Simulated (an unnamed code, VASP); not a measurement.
# Two plane-wave programs on Li2Bi

Contents of INCAR:

```
  PREC = Accurate
  ENCUT = 600
  EDIFF = 1E-6
  ISMEAR = 0
  SIGMA = 0.1
  LREAL = F
  LASPH = T
  NELM = 80
  ALGO = Normal
  ISIF = 3
  LWAVE = F
  LCHARG = F
  GGA = PE
  IBRION = 2
  NSW = 90
  EDIFFG = -0.04
```

Contents of KPOINTS:

```
regular mesh
0
Gamma
  4 4 4
```

The input POSCAR:

```
Li2Bi
1.0
    0.0000000000      3.8139552711      3.8139552711
    3.8139552711      0.0000000000      3.8139552711
    3.8139552711      3.8139552711      0.0000000000
Li Bi
4 2
Direct
    0.6250000000      0.6250000000      0.6250000000
    0.1250000000      0.6250000000      0.6250000000
    0.6250000000      0.6250000000      0.1250000000
    0.6250000000      0.1250000000      0.6250000000
    0.0000000000      0.0000000000      0.0000000000
    0.2500000000      0.2500000000      0.2500000000
```

Input for the unnamed code:

```yaml
crystal:
  lattice:
    - [0.0, 3.8139552711, 3.8139552711]
    - [3.8139552711, 0.0, 3.8139552711]
    - [3.8139552711, 3.8139552711, 0.0]
  atoms:
    - { symbol: Li, position: [0.625, 0.625, 0.625] }
    - { symbol: Li, position: [0.125, 0.625, 0.625] }
    - { symbol: Li, position: [0.625, 0.625, 0.125] }
    - { symbol: Li, position: [0.625, 0.125, 0.625] }
    - { symbol: Bi, position: [0.0, 0.0, 0.0] }
    - { symbol: Bi, position: [0.25, 0.25, 0.25] }
basis:
  ecutwfc: 420
kpoints:
  mp_grid: { grid: [4, 4, 4] }
hamiltonian:
  xc: pbe
scf:
  occupations: { method: gaussian, width: 0.1 }
  lower_state_search: "off"
output:
  forces: true
  stress: true
  eigenvalues: true
relax:
  adjacent_minimum: "off"
  f_tol: 0.04
  max_steps: 70
  cell: { stress_tol: 0.4 }
```

Alike in both runs: task relaxation of cell and atoms; functional PBE; k mesh 4 × 4 × 4; occupations gaussian, width 0.1 eV; no spin polarisation.

```csv
,VASP,unnamed code
version,VASP 6.6.1,unnamed code
potentials or method,"VASP PAW PBE potentials, release 64 (Li_sv, Bi_d)","scalar-relativistic, plane waves, PAW"
plane-wave cutoff (eV),600,420
valence electrons in the cell,42,42
```

|  | VASP | unnamed code | unnamed code less VASP |
| --- | --- | --- | --- |
| gap on the k mesh at the Fermi level, each at its own relaxed structure (eV) | none | none | - |
| relaxed volume (Å³/atom) | 21.63 | 21.64 | +0.003 |
| relaxed cell length with the largest relative difference (Å) | 5.683 | 5.683 | +0.0003 |
| energy change over the relaxation (meV/atom) | -47 | -49 | -1.7 |

A gap of «none» marks a metal or a gap that the smearing closes.

Caveats: the cutoff is under 1.25 times the usual one of these potentials, so pressure, stress and relaxed cells hold a basis-set (Pulay) error (VASP); the volume moved by over 15 % (VASP); spin-orbit coupling is left out, which moves the levels of the heavy elements.

Time and hardware:

- unnamed code: 4.5 s of wall time on 1 thread of an Intel Xeon 6975P-C (Granite Rapids), started by `dft run input.yaml --threads 1 --pin off --max-ram 2560MiB --backend cpu --events-out ev --progress --plain --runs-dir out`.

Each run was timed once on a shared host, so it is rough. The unnamed code's time covers its whole relaxation, of 4 steps. The unnamed code was a development build.
